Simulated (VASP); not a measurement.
Consider the following.

```xyz
2
Lattice="1.4900 -2.5808 0.0000 1.4900 2.5808 0.0000 0.0000 0.0000 5.6200" Properties=species:S:1:pos:R:3 pbc="T T T"
Cd     1.4900     0.8603     1.4050
Cd     1.4900    -0.8603     4.2150
```

Level of theory: vdW-DF-cx, VASP's PBE PAW potentials (set 64) (plane waves; VASP). Run with 520 eV cut-off, 13×13×6 Γ-centred mesh, first-order Methfessel-Paxton smearing of 0.10 eV, potentials Cd.

Task: The ions, cell shape and volume are relaxed. Give the cell that the relaxation ends in.

Result: 
```xyz
2
Lattice="1.4907 -2.5820 0.0000 1.4907 2.5820 0.0000 0.0000 0.0000 5.5052" Properties=species:S:1:pos:R:3 pbc="T T T"
Cd     1.4907     0.8607     1.3763
Cd     1.4907    -0.8607     4.1289
```
Space group P6_3/mmc (194), at a tolerance of 0.03 Å.

Task: How do energy and volume change from the first to the last step?

Result: The energy (σ→0) changes by -2.6 meV/atom and the volume by -1.9 %, in 9 ionic steps.

The compound is Cd in the hcp structure. This run relaxes it. Symmetry was kept, so distortions that lower it aren't found.
